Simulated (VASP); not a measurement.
VASP runs on Yb (fcc) share one base input (PBE GGA, plane waves, VASP's PBE PAW potentials (set 64)) and change the settings named in each case.

INCAR:
```
LCHARG = .False.
ENCUT = 400
LREAL = .False.   # projection in real space or not
PREC = Accurate
SYSTEM = Yb
EDIFF = 1E-6
ISMEAR = 1   # Methfessel-Paxton
LWAVE = .False.
LASPH = .True.
NELM = 100   # most electronic steps
LMAXMIX = 6   # l cut-off of mixed one-centre charges
ISIF = 2   # forces and stress, cell fixed
SIGMA = 0.1   # width (eV)
GGA = PE
ALGO = Normal
```

### KPOINTS
```
Automatic
0
G
10 10 10
```

### POSCAR
```
Yb
1
    0.0000000000     2.6856830000     2.7387560000
    2.7997700000     0.0000000000     2.7387560000
    2.7997700000     2.6856830000     0.0000000000
Yb
1
Direct
  0.0000000000   0.0000000000   0.0000000000
```

POTCAR, in this order: Yb_2 (PBE.64 set). Program: vasp_std.

| change | E(σ→0) (eV/atom) | −TS (eV) |
|---|---|---|
| base run | -1.4615 | -0.0007 |
| ISMEAR = 0, NELECT = 7.5, SIGMA = 0.05 | -2.0317 | -0.0008 |
| ISMEAR = 0, NELECT = 7.9, SIGMA = 0.05 | -1.5989 | -0.0006 |
| ISMEAR = 0, NELECT = 7.98, SIGMA = 0.05 | -1.4890 | -0.0017 |
| ISMEAR = 0, NELECT = 8.02, SIGMA = 0.05 | -1.4340 | -0.0020 |
| ISMEAR = 0, NELECT = 8.1, SIGMA = 0.05 | -1.3251 | -0.0019 |
| ISMEAR = 0, NELECT = 8.5, SIGMA = 0.05 | ___ | -0.0015 |

Complete the blank.

- ISMEAR = 0, NELECT = 8.5, SIGMA = 0.05, E(σ→0) (eV/atom): -0.7835

Charged cells carry a uniform compensating background, and their total energies depend on the arbitrary zero of the potential, so the differences are not ionisation energies or electron affinities. The 10 × 10 × 10 mesh is coarse for a smearing width of 0.05 eV, so the scatter in −TS should not be read as a trend with the electron count. The 4f electrons are frozen in the core of the lanthanide potential, so the filled 4f levels are missing from the bands.

Left out are runs that ran out of time, are held back, or changed the cell or the kind of run, fixed moments of cells without a moment, rows past the twelfth, gaps on odd meshes, pressures of charged cells and columns that move by less than the noise.

The compound is Yb in the fcc structure. The cell was not relaxed at this level, it is distorted from the ideal structure.
